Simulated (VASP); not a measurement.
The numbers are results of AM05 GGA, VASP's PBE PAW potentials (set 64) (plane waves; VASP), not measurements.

The input files of a VASP run:

INCAR:
```
ALGO = Normal
EDIFF = 1E-7
ENCUT = 520
GGA = AM
ICHARG = 11
ISMEAR = 0
LASPH = .True.
LCHARG = .False.
LMAXMIX = 4
LORBIT = 11
LREAL = .False.
LWAVE = .False.
NELM = 100
PREC = Accurate
SIGMA = 0.05
SYSTEM = TlBr
```

**KPOINTS**
```
k-points along high-symmetry lines
15
Line-mode
Reciprocal
  0.000000   0.000000   0.000000 ! GAMMA
  0.000000   0.500000   0.000000 ! X

  0.000000   0.500000   0.000000 ! X
  0.500000   0.500000   0.000000 ! M

  0.500000   0.500000   0.000000 ! M
  0.000000   0.000000   0.000000 ! GAMMA

  0.000000   0.000000   0.000000 ! GAMMA
  0.500000   0.500000   0.500000 ! R

  0.500000   0.500000   0.500000 ! R
  0.000000   0.500000   0.000000 ! X

  0.500000   0.500000   0.500000 ! R
  0.500000   0.500000   0.000000 ! M
```

**POSCAR**
```
TlBr
1.0
  3.9699990247   0.0000000000   0.0000000000
  0.0000000000   3.9699990247   0.0000000000
  0.0000000000   0.0000000000   3.9699990247
Tl Br
1 1
Cart
  0.0000000000   0.0000000000   0.0000000000
  1.9849995123   1.9849995123   1.9849995123
```

POTCAR, in this order: Tl_d Br (PBE.64 set). Program: vasp_std. Read from the step before: CHGCAR.

Output of the run:

### OSZICAR
```
       N       E                     dE             d eps       ncg     rms          rms(c)
DAV:   1     0.944239492027E+02    0.94424E+02   -0.98776E+03  2616   0.124E+03
DAV:   2    -0.160447613759E+01   -0.96028E+02   -0.92956E+02  3144   0.246E+02
DAV:   3    -0.529431515110E+01   -0.36898E+01   -0.36852E+01  2754   0.421E+01
DAV:   4    -0.531493387162E+01   -0.20619E-01   -0.20616E-01  3024   0.381E+00
DAV:   5    -0.531512805429E+01   -0.19418E-03   -0.19418E-03  2886   0.363E-01
DAV:   6    -0.531513149406E+01   -0.34398E-05   -0.34397E-05  3006   0.472E-02
DAV:   7    -0.531513157994E+01   -0.85885E-07   -0.85923E-07  2898   0.712E-03
   1 F= -.53151316E+01 E0= -.53151316E+01  d E =-.271514E-11
```

OUTCAR:
```
 val. band max:        2.3946158770   @ k =   0.0000   0.5000   0.0000

 cond. band min:       4.2029276272   @ k =   0.0000   0.5000   0.0000



 k-point     1 :       0.0000    0.0000    0.0000
  band No.  band energies     occupation
      1     -11.3668      2.00000
      2      -7.7262      2.00000
      3      -7.7262      2.00000
      4      -7.5450      2.00000
      5      -7.5450      2.00000
      6      -7.5450      2.00000
      7      -2.3067      2.00000
      8       1.0742      2.00000
      9       1.0742      2.00000
     10       1.0742      2.00000
     11       9.3546      0.00000
     12       9.3546      0.00000
     13       9.6357      0.00000
     14       9.6357      0.00000

 k-point     2 :       0.0000    0.0357    0.0000
  band No.  band energies     occupation
      1     -11.3639      2.00000
      2      -7.7261      2.00000
      3      -7.7245      2.00000
      4      -7.5458      2.00000
      5      -7.5458      2.00000
      6      -7.5450      2.00000
      7      -2.3185      2.00000
      8       1.0800      2.00000
      9       1.0800      2.00000
     10       1.0808      2.00000
     11       9.1533      0.00000
     12       9.3625      0.00000
     13       9.6166      0.00000
     14       9.6166      0.00000

 k-point     3 :       0.0000    0.0714    0.0000
  band No.  band energies     occupation
      1     -11.3554      2.00000
      2      -7.7257      2.00000
      3      -7.7194      2.00000
      4      -7.5481      2.00000
      5      -7.5481      2.00000
      6      -7.5447      2.00000
      7      -2.3533      2.00000
      8       1.0970      2.00000
      9       1.0970      2.00000
     10       1.1008      2.00000
     11       8.7964      0.00000
     12       9.3864      0.00000
     13       9.5603      0.00000
     14       9.5603      0.00000

 k-point     4 :       0.0000    0.1071    0.0000
  band No.  band energies     occupation
      1     -11.3416      2.00000
...
```

The density is held fixed in this step, so its total energy and stress have no physical meaning. Unless said otherwise, spin-orbit coupling is left out, though it shifts the bands of the heavy elements here.

The compound is TlBr in the CsCl type structure. It was relaxed first.
